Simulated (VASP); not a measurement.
Input of a VASP 6.6.1 run:

INCAR

```
SYSTEM = TiRhC
PREC = Accurate ; ENCUT = 600
EDIFF = 1E-6 ; ISMEAR = 0
SIGMA = 0.1 ; LREAL = .FALSE.
LASPH = .TRUE. ; NELM = 100
ALGO = Normal ; ISIF = 3
LWAVE = .FALSE. ; LCHARG = .FALSE.
GGA = PE ; IBRION = 2
NSW = 90 ; EDIFFG = -0.04
```

KPOINTS

```
regular mesh
0
G
  6 6 6
  0 0 0
```

Contents of POSCAR:

```
TiRhC
1.0
    3.2983821500      0.0000000000      0.0000000000
    0.0000000000      3.2983821500      0.0000000000
    0.0000000000      0.0000000000      3.4444775300
Ti Rh C
1 1 1
Direct
    0.5000000000      0.5000000000      0.0000000000
    0.0000000000      0.0000000000      0.0000000000
    0.5000000000      0.5000000000      0.5000000000
```

Potentials or basis: VASP PAW PBE potentials, release 64 (Ti_sv, Rh_pv, C).

Launch:

```console
$ cat potpaw_PBE.64/Ti_sv/POTCAR potpaw_PBE.64/Rh_pv/POTCAR potpaw_PBE.64/C/POTCAR > POTCAR
$ mpirun -np 1 vasp_std > vasp.out
```

Q: Predict the relaxed cell.

A: a = 3.498 Å, b = 3.498 Å, c = 4.083 Å, α = 90.00°, β = 90.00°, γ = 90.00°.

Q: Predict the space group after relaxing (to 0.05 Å).

A: P4/mmm (No. 123).

Q: Estimate the band gap on the k mesh.

A: None (metal or under the smearing width).

Step by step:
```csv
step,energy change (eV),largest force (eV/Å),pressure (GPa),volume (Å³)
1,0.0000,0.0000,55.47,37.47
2,-1.0203,0.0000,-18.25,65.76
3,-2.1559,0.0000,-2.17,51.34
4,-2.1570,0.0000,-1.51,51.03
5,-2.1902,0.0000,-0.74,50.24
6,-2.1909,0.0000,-0.85,50.34
7,-2.1917,0.0000,0.53,49.75
8,-2.1920,0.0000,0.03,49.95
```

Caveat: the volume moved by over 15 % at a fixed basis, so the end points are rough.

Cost: the PBE cell relaxation behind this (3 atoms in its input) took 1.7 min of wall time on one MPI rank of Intel Xeon 6975P-C (Granite Rapids). The host was shared with other jobs, which can slow a run.
